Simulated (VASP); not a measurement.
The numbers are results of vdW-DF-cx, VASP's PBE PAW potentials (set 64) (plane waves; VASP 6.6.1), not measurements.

VASP input:

### POSCAR
```
Sb
1.0
  3.8360028337  -2.1275080250  -0.0234665690
  3.8360028337   2.1275080250  -0.0234665690
  2.6774518045   0.0000000000   3.4746235996
Sb
2
direct
  0.2356047373   0.2356047373   0.2356047373
  0.7643952627   0.7643952627   0.7643952627
```

INCAR:
```
AGGAC = 0.0
ALGO = Normal
EDIFF = 1E-7
EDIFFG = -0.01
ENCUT = 520
GGA = CX
IBRION = 2
ISIF = 4
ISMEAR = 0
LASPH = .True.
LCHARG = .False.
LMAXMIX = 4
LREAL = .False.
LUSE_VDW = .True.
LWAVE = .False.
NELM = 100
NSW = 30
PREC = Accurate
SIGMA = 0.05
SYSTEM = Sb
```

**KPOINTS**
```
Automatic mesh
0
Gamma
7 7 7
0 0 0
```

POTCAR, in this order: Sb (PBE.64 set). Program: vasp_std.

Output of the run:

### OSZICAR
```
       N       E                     dE             d eps       ncg     rms          rms(c)
DAV:   1     0.433853942937E+02    0.43385E+02   -0.38360E+03   792   0.888E+02
DAV:   2    -0.315620278753E+01   -0.46542E+02   -0.45846E+02  1096   0.130E+02
DAV:   3    -0.468557515617E+01   -0.15294E+01   -0.15232E+01   976   0.283E+01
DAV:   4    -0.469627079050E+01   -0.10696E-01   -0.10694E-01  1007   0.286E+00
DAV:   5    -0.469634001980E+01   -0.69229E-04   -0.69229E-04   932   0.228E-01    0.301E+00
DAV:   6    -0.469239266707E+01    0.39474E-02   -0.30432E-03   881   0.444E-01    0.184E+00
DAV:   7    -0.469071640509E+01    0.16763E-02   -0.73271E-03   866   0.689E-01    0.661E-02
DAV:   8    -0.469078364508E+01   -0.67240E-04   -0.16739E-04   860   0.103E-01    0.184E-02
DAV:   9    -0.469080117887E+01   -0.17534E-04   -0.23308E-05   869   0.386E-02    0.764E-03
DAV:  10    -0.469080157563E+01   -0.39676E-06   -0.26381E-06   946   0.109E-02    0.879E-04
DAV:  11    -0.469080165560E+01   -0.79968E-07   -0.14623E-07   625   0.296E-03
   1 F= -.46908017E+01 E0= -.46907974E+01  d E =-.469080E+01
       N       E                     dE             d eps       ncg     rms          rms(c)
DAV:   1    -0.469678215736E+01   -0.59806E-02   -0.16572E-01   863   0.253E+00    0.917E-02
DAV:   2    -0.469717038932E+01   -0.38823E-03   -0.43581E-03   870   0.562E-01    0.431E-02
DAV:   3    -0.469715155309E+01    0.18836E-04   -0.75301E-05   922   0.713E-02    0.167E-02
DAV:   4    -0.469715035948E+01    0.11936E-05   -0.10126E-05   879   0.227E-02    0.546E-03
DAV:   5    -0.469715020451E+01    0.15497E-06   -0.86098E-07   861   0.645E-03    0.887E-04
DAV:   6    -0.469715022587E+01   -0.21366E-07   -0.65544E-08   422   0.189E-03
   2 F= -.46971502E+01 E0= -.46971302E+01  d E =-.634857E-02
       N       E                     dE             d eps       ncg     rms          rms(c)
DAV:   1    -0.469915817634E+01   -0.20080E-02   -0.31673E-01   866   0.348E+00    0.118E-01
DAV:   2    -0.469990557345E+01   -0.74740E-03   -0.82611E-03   865   0.775E-01    0.605E-02
DAV:   3    -0.469987501974E+01    0.30554E-04   -0.14597E-04   920   0.995E-02    0.218E-02
DAV:   4    -0.469987472197E+01    0.29777E-06   -0.16113E-05   869   0.297E-02    0.752E-03
DAV:   5    -0.469987450233E+01    0.21963E-06   -0.16667E-06   869   0.865E-03    0.103E-03
DAV:   6    -0.469987453848E+01   -0.36143E-07   -0.11559E-07   477   0.253E-03
   3 F= -.46998745E+01 E0= -.46997458E+01  d E =-.907288E-02
       N       E                     dE             d eps       ncg     rms          rms(c)
DAV:   1    -0.469988602343E+01   -0.11521E-04   -0.12747E-03   866   0.220E-01    0.793E-03
DAV:   2    -0.469988935857E+01   -0.33351E-05   -0.33401E-05   866   0.491E-02    0.383E-03
DAV:   3    -0.469988945384E+01   -0.95270E-07   -0.53149E-07   911   0.616E-03
   4 F= -.46998895E+01 E0= -.46997721E+01  d E =-.908780E-02
       N       E                     dE             d eps       ncg     rms          rms(c)
DAV:   1    -0.470009303120E+01   -0.20367E-03   -0.55266E-03   819   0.436E-01    0.308E-02
DAV:   2    -0.470008573341E+01    0.72978E-05   -0.12750E-04   829   0.906E-02    0.179E-02
DAV:   3    -0.470008079376E+01    0.49396E-05   -0.31029E-05  1019   0.340E-02    0.336E-03
DAV:   4    -0.470008101140E+01   -0.21763E-06   -0.27456E-06   837   0.128E-02    0.196E-03
DAV:   5    -0.470008104218E+01   -0.30780E-07   -0.22635E-07   632   0.354E-03
   5 F= -.47000810E+01 E0= -.46999387E+01  d E =-.191588E-03
       N       E                     dE             d eps       ncg     rms          rms(c)
DAV:   1    -0.470014132205E+01   -0.60311E-04   -0.37911E-03   826   0.361E-01    0.254E-02
DAV:   2    -0.470013661537E+01    0.47067E-05   -0.86817E-05   828   0.748E-02    0.148E-02
DAV:   3    -0.470013337854E+01    0.32368E-05   -0.21020E-05  1015   0.281E-02    0.278E-03
DAV:   4    -0.470013353546E+01   -0.15692E-06   -0.18757E-06   835   0.106E-02    0.163E-03
DAV:   5    -0.470013355662E+01   -0.21161E-07   -0.15334E-07   504   0.295E-03
   6 F= -.47001336E+01 E0= -.46999684E+01  d E =-.244103E-03
```

OUTCAR:
```
------------------------ aborting loop because EDIFF is reached ----------------------------------------
  FORCE on cell =-STRESS in cart. coord.  units (eV):
  Direction    XX          YY          ZZ          XY          YZ          ZX
  --------------------------------------------------------------------------------------
  Total        1.1962641      1.1984083      1.1981734     -0.0000000      0.0000000     -0.0007105
  in kB       33.6362303     33.6965217     33.6899174     -0.0000000      0.0000000     -0.0199775
  external PRESSURE =      33.6742231 kB  Pullay stress =       0.0000000 kB
  volume of cell :       56.98
      direct lattice vectors                 reciprocal lattice vectors
     3.794604223 -2.141168313 -0.045485797     0.130582034 -0.233517373 -0.098775071
     3.794604223  2.141168313 -0.045485797     0.130582034  0.233517373 -0.098775071
     2.628614261 -0.000000000  3.475065048     0.003418427 -0.000000000  0.285178626
 POSITION                                       TOTAL-FORCE (eV/Angst)
 -----------------------------------------------------------------------------------
      2.43560     -0.00000      0.80666        -0.000049      0.000000     -0.000016
      7.78223     -0.00000      2.57744         0.000049     -0.000000      0.000016
 -----------------------------------------------------------------------------------
    total drift:                               -0.000000      0.000000     -0.000000
  FREE ENERGIE OF THE ION-ELECTRON SYSTEM (eV)
  ---------------------------------------------------
  free  energy   TOTEN  =        -4.7001335566 eV

  energy  without entropy=       -4.6998033264  energy(sigma->0) =       -4.69996844

 reached required accuracy - stopping structural energy minimisation
```
(Selected blocks of OUTCAR.)

CONTCAR:
```
Sb
   1.00000000000000
     3.7946042230796571   -2.1411683132998407   -0.0454857969743714
     3.7946042230796571    2.1411683132998407   -0.0454857969743714
     2.6286142609822272   -0.0000000000000000    3.4750650475789993
  Sb
     2
Direct
     0.2383673371806762    0.2383673371806762    0.2383673372096484
     0.7616326628193240    0.7616326628193240    0.7616326627903517
```

### OUTCAR
```
 val. band max:        7.6989215224   @ k =   0.2857   0.1429   0.1429

 cond. band min:       7.7931448242   @ k =   0.4286   0.4286   0.4286


 Fermi energy:         7.7500166575

 k-point     1 :       0.0000    0.0000    0.0000
  band No.  band energies     occupation
      1      -5.1901      2.00000
      2       3.4005      2.00000
      3       5.8742      2.00000
      4       5.9519      2.00000
      5       5.9519      2.00000
      6      10.4553      0.00000
      7      10.8371      0.00000
      8      10.8371      0.00000
      9      12.6767      0.00000

 k-point     2 :       0.1429    0.0000    0.0000
  band No.  band energies     occupation
      1      -4.9549      2.00000
      2       2.2669      2.00000
      3       5.9106      2.00000
      4       5.9523      2.00000
      5       6.5516      2.00000
      6       9.9840      0.00000
      7      10.1211      0.00000
      8      10.2235      0.00000
      9      12.3271      0.00000

 k-point     3 :       0.2857    0.0000    0.0000
  band No.  band energies     occupation
      1      -4.2563      2.00000
      2       0.3423      2.00000
      3       6.0134      2.00000
      4       6.0461      2.00000
      5       7.1100      2.00000
      6       8.8247      0.00000
      7       8.8981      0.00000
      8       9.1334      0.00000
      9      13.1788      0.00000

 k-point     4 :       0.4286    0.0000    0.0000
  band No.  band energies     occupation
      1      -3.1310      2.00000
      2      -1.4933      2.00000
      3       6.1630      2.00000
      4       6.3212      2.00000
      5       7.4130      2.00000
      6       7.8900      0.00008
      7       8.0449      0.00000
      8       8.2879      0.00000
      9      15.1190      0.00000

 k-point     5 :       0.1429    0.1429    0.0000
  band No.  band energies     occupation
      1      -4.8842      2.00000
      2       2.2348      2.00000
      3       5.3265      2.00000
...
```

Unless said otherwise, spin-orbit coupling is left out, though it shifts the bands of the heavy elements here.

The compound is Sb in the a7 structure. This cell is one point of a volume scan, at 0.94 of the reference volume. The band edges are read on the 7×7×7 mesh only, and the small gap between them isn't real: antimony is a semimetal, whose bands overlap at k-points that this mesh misses. Symmetry was kept, so distortions that lower it aren't found.
